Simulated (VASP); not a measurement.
OSZICAR of a VASP run on Zn:

### OSZICAR
```
...
DAV:   7    -0.145017875993E+02    0.29013E-04   -0.33798E-04  5700   0.333E-01    0.209E-02
DAV:   8    -0.145017957296E+02   -0.81302E-05   -0.15175E-04  5084   0.125E-01    0.104E-02
DAV:   9    -0.145017983238E+02   -0.25942E-05   -0.33853E-05  4060   0.569E-02
  16 F= -.14501798E+02 E0= -.14500000E+02  d E =-.996449E-02
       N       E                     dE             d eps       ncg     rms          rms(c)
DAV:   1    -0.145011288778E+02    0.66685E-03   -0.43916E+00  4848   0.751E+00    0.667E-02
DAV:   2    -0.145020082653E+02   -0.87939E-03   -0.88847E-03  5136   0.499E-01    0.504E-02
DAV:   3    -0.145020047352E+02    0.35301E-05   -0.30016E-04  5140   0.324E-01    0.368E-02
DAV:   4    -0.145020065956E+02   -0.18604E-05   -0.10635E-04  5100   0.261E-01    0.187E-02
DAV:   5    -0.145020144010E+02   -0.78054E-05   -0.94609E-05  3556   0.228E-01
  17 F= -.14502014E+02 E0= -.14500247E+02  d E =-.101806E-01
       N       E                     dE             d eps       ncg     rms          rms(c)
DAV:   1    -0.145017984749E+02    0.20812E-03   -0.10879E+00  4852   0.374E+00    0.364E-02
DAV:   2    -0.145020125061E+02   -0.21403E-03   -0.22156E-03  5140   0.308E-01    0.332E-02
DAV:   3    -0.145020137698E+02   -0.12637E-05   -0.16486E-04  5216   0.224E-01    0.207E-02
DAV:   4    -0.145020151111E+02   -0.13413E-05   -0.29288E-05  3028   0.128E-01
  18 F= -.14502015E+02 E0= -.14500229E+02  d E =-.101813E-01
       N       E                     dE             d eps       ncg     rms          rms(c)
DAV:   1    -0.145032525868E+02   -0.12388E-02   -0.66784E+00  4860   0.926E+00    0.821E-02
DAV:   2    -0.145044542693E+02   -0.12017E-02   -0.12326E-02  5124   0.640E-01    0.764E-02
DAV:   3    -0.145044547900E+02   -0.52075E-06   -0.70622E-04  5152   0.433E-01    0.520E-02
DAV:   4    -0.145044469392E+02    0.78509E-05   -0.13237E-04  5172   0.288E-01    0.322E-02
DAV:   5    -0.145044577845E+02   -0.10845E-04   -0.16892E-04  4744   0.245E-01    0.117E-02
DAV:   6    -0.145044489421E+02    0.88424E-05   -0.93721E-05  4056   0.181E-01
  19 F= -.14504449E+02 E0= -.14502642E+02  d E =-.243383E-02
       N       E                     dE             d eps       ncg     rms          rms(c)
DAV:   1    -0.145048977654E+02   -0.43998E-03   -0.58553E-01  4876   0.274E+00    0.236E-02
DAV:   2    -0.145050074623E+02   -0.10970E-03   -0.10939E-03  5112   0.178E-01    0.203E-02
DAV:   3    -0.145050070739E+02    0.38842E-06   -0.42032E-05  4692   0.939E-02    0.130E-02
DAV:   4    -0.145050090440E+02   -0.19702E-05   -0.55543E-06  2676   0.404E-02
  20 F= -.14505009E+02 E0= -.14503196E+02  d E =-.299393E-02
       N       E                     dE             d eps       ncg     rms          rms(c)
DAV:   1    -0.145055064338E+02   -0.49936E-03   -0.23378E+00  4860   0.547E+00    0.475E-02
DAV:   2    -0.145059180250E+02   -0.41159E-03   -0.41493E-03  5120   0.369E-01    0.435E-02
DAV:   3    -0.145059185050E+02   -0.48007E-06   -0.25658E-04  5208   0.263E-01    0.299E-02
DAV:   4    -0.145059182836E+02    0.22145E-06   -0.43420E-05  3756   0.166E-01
  21 F= -.14505918E+02 E0= -.14504126E+02  d E =-.390317E-02
       N       E                     dE             d eps       ncg     rms          rms(c)
DAV:   1    -0.145054042130E+02    0.51429E-03   -0.93612E+00  4868   0.110E+01    0.984E-02
DAV:   2    -0.145071128212E+02   -0.17086E-02   -0.17336E-02  5164   0.774E-01    0.918E-02
DAV:   3    -0.145071212060E+02   -0.83847E-05   -0.11925E-03  5200   0.573E-01    0.633E-02
DAV:   4    -0.145071059916E+02    0.15214E-04   -0.18526E-04  5236   0.335E-01    0.401E-02
DAV:   5    -0.145071231885E+02   -0.17197E-04   -0.25711E-04  6552   0.252E-01    0.136E-02
DAV:   6    -0.145071106065E+02    0.12582E-04   -0.12310E-04  4732   0.199E-01    0.109E-02
DAV:   7    -0.145071121573E+02   -0.15508E-05   -0.39679E-05  4412   0.883E-02
  22 F= -.14507112E+02 E0= -.14505332E+02  d E =-.509705E-02
       N       E                     dE             d eps       ncg     rms          rms(c)
DAV:   1    -0.145010200809E+02    0.60905E-02   -0.37571E+01  4860   0.221E+01    0.212E-01
DAV:   2    -0.145089979089E+02   -0.79778E-02   -0.81991E-02  5144   0.158E+00    0.193E-01
DAV:   3    -0.145088367344E+02    0.16117E-03   -0.19194E-03  5224   0.472E-01    0.125E-01
DAV:   4    -0.145088123087E+02    0.24426E-04   -0.78255E-04  5480   0.715E-01    0.761E-02
DAV:   5    -0.145087854914E+02    0.26817E-04   -0.11120E-03  8444   0.712E-01    0.308E-02
DAV:   6    -0.145087489591E+02    0.36532E-04   -0.49000E-04  7936   0.431E-01    0.202E-02
DAV:   7    -0.145087479700E+02    0.98905E-06   -0.10259E-04  5120   0.165E-01    0.642E-03
DAV:   8    -0.145087500498E+02   -0.20797E-05   -0.27413E-05  3656   0.385E-02
  23 F= -.14508750E+02 E0= -.14507139E+02  d E =-.673494E-02
       N       E                     dE             d eps       ncg     rms          rms(c)
DAV:   1    -0.144625349370E+02    0.46213E-01   -0.15267E+02  4872   0.454E+01    0.533E-01
DAV:   2    -0.145096518439E+02   -0.47117E-01   -0.48964E-01  5136   0.435E+00    0.479E-01
DAV:   3    -0.145097424121E+02   -0.90568E-04   -0.23772E-02  5196   0.211E+00    0.285E-01
DAV:   4    -0.145094888173E+02    0.25359E-03   -0.25439E-03  5268   0.100E+00    0.201E-01
DAV:   5    -0.145095256701E+02   -0.36853E-04   -0.30808E-03  7396   0.110E+00    0.109E-01
DAV:   6    -0.145093314054E+02    0.19426E-03   -0.29501E-03  6336   0.122E+00    0.480E-02
DAV:   7    -0.145092792103E+02    0.52195E-04   -0.87431E-04  5864   0.473E-01    0.234E-02
DAV:   8    -0.145093028397E+02   -0.23629E-04   -0.31350E-04  5116   0.112E-01    0.142E-02
DAV:   9    -0.145093010369E+02    0.18028E-05   -0.36032E-05  4208   0.489E-02
  24 F= -.14509301E+02 E0= -.14508413E+02  d E =-.728593E-02
       N       E                     dE             d eps       ncg     rms          rms(c)
DAV:   1    -0.144936783257E+02    0.15625E-01   -0.65517E+01  4864   0.293E+01    0.345E-01
DAV:   2    -0.145102734026E+02   -0.16595E-01   -0.16971E-01  5080   0.260E+00    0.270E-01
DAV:   3    -0.145104517012E+02   -0.17830E-03   -0.12453E-02  5196   0.189E+00    0.149E-01
DAV:   4    -0.145103352524E+02    0.11645E-03   -0.14401E-03  5400   0.802E-01    0.902E-02
DAV:   5    -0.145104472858E+02   -0.11203E-03   -0.20713E-03  6284   0.963E-01    0.627E-02
DAV:   6    -0.145102895105E+02    0.15778E-03   -0.12166E-03  7452   0.687E-01    0.146E-02
DAV:   7    -0.145103212649E+02   -0.31754E-04   -0.37527E-04  5044   0.148E-01    0.155E-02
DAV:   8    -0.145103262120E+02   -0.49472E-05   -0.47575E-05  4476   0.402E-02
  25 F= -.14510326E+02 E0= -.14508919E+02  d E =-.831110E-02
       N       E                     dE             d eps       ncg     rms          rms(c)
DAV:   1    -0.145078370412E+02    0.24842E-02   -0.16269E+01  4860   0.145E+01    0.137E-01
DAV:   2    -0.145109034349E+02   -0.30664E-02   -0.31935E-02  5124   0.948E-01    0.121E-01
DAV:   3    -0.145108134323E+02    0.90003E-04   -0.72135E-04  5200   0.330E-01    0.797E-02
DAV:   4    -0.145108063927E+02    0.70397E-05   -0.46437E-04  5376   0.538E-01    0.491E-02
DAV:   5    -0.145107742453E+02    0.32147E-04   -0.55725E-04  8024   0.473E-01    0.162E-02
DAV:   6    -0.145107655098E+02    0.87355E-05   -0.18157E-04  5704   0.214E-01    0.154E-02
DAV:   7    -0.145107659796E+02   -0.46986E-06   -0.51255E-05  4728   0.100E-01
  26 F= -.14510766E+02 E0= -.14509607E+02  d E =-.875087E-02
       N       E                     dE             d eps       ncg     rms          rms(c)
DAV:   1    -0.145103892689E+02    0.37624E-03   -0.23956E+00  4844   0.553E+00    0.487E-02
DAV:   2    -0.145108158535E+02   -0.42658E-03   -0.42888E-03  5068   0.348E-01    0.392E-02
DAV:   3    -0.145108121204E+02    0.37332E-05   -0.20072E-04  5136   0.246E-01    0.271E-02
DAV:   4    -0.145108105833E+02    0.15371E-05   -0.42424E-05  3264   0.160E-01
  27 F= -.14510811E+02 E0= -.14509533E+02  d E =-.879547E-02
       N       E                     dE             d eps       ncg     rms          rms(c)
DAV:   1    -0.145106917083E+02    0.12041E-03   -0.74727E-01  4836   0.309E+00    0.293E-02
DAV:   2    -0.145108204173E+02   -0.12871E-03   -0.13197E-03  5020   0.346E-01    0.351E-02
DAV:   3    -0.145108267981E+02   -0.63808E-05   -0.25320E-04  5132   0.240E-01    0.157E-02
DAV:   4    -0.145108281964E+02   -0.13984E-05   -0.35995E-05  4224   0.739E-02
  28 F= -.14510828E+02 E0= -.14509614E+02  d E =-.881309E-02
       N       E                     dE             d eps       ncg     rms          rms(c)
DAV:   1    -0.145108016559E+02    0.25142E-04   -0.18683E-01  4820   0.155E+00    0.142E-02
DAV:   2    -0.145108349465E+02   -0.33291E-04   -0.32443E-04  5096   0.137E-01    0.134E-02
DAV:   3    -0.145108359593E+02   -0.10128E-05   -0.40964E-05  4436   0.104E-01    0.740E-03
DAV:   4    -0.145108367449E+02   -0.78560E-06   -0.55868E-06  2724   0.470E-02
  29 F= -.14510837E+02 E0= -.14509598E+02  d E =-.882163E-02
       N       E                     dE             d eps       ncg     rms          rms(c)
DAV:   1    -0.145122379733E+02   -0.14020E-02   -0.52805E+00  4852   0.813E+00    0.851E-02
DAV:   2    -0.145134700912E+02   -0.12321E-02   -0.12233E-02  5144   0.652E-01    0.644E-02
DAV:   3    -0.145134706915E+02   -0.60023E-06   -0.50656E-04  5296   0.383E-01    0.418E-02
DAV:   4    -0.145134698084E+02    0.88309E-06   -0.78361E-05  4856   0.157E-01
  30 F= -.14513470E+02 E0= -.14512102E+02  d E =-.263306E-02
```

**Question.** Which electronic solver shows in the log?

**Answer.** It is blocked Davidson (ALGO = Normal, or the opening steps of other solvers). The INCAR had ALGO = Normal.

**Question.** Can the final energy be trusted as converged?

**Answer.** Self-consistency was reached. It stopped with EDIFF = 1E-5, NELM = 100, NSW = 120 and EDIFFG = -0.03 after 30 ionic steps (PBE GGA, plane waves, VASP's PBE PAW potentials (set 64)).

The cell is a thin slab with vacuum, built from Zn (hcp): (100) face.
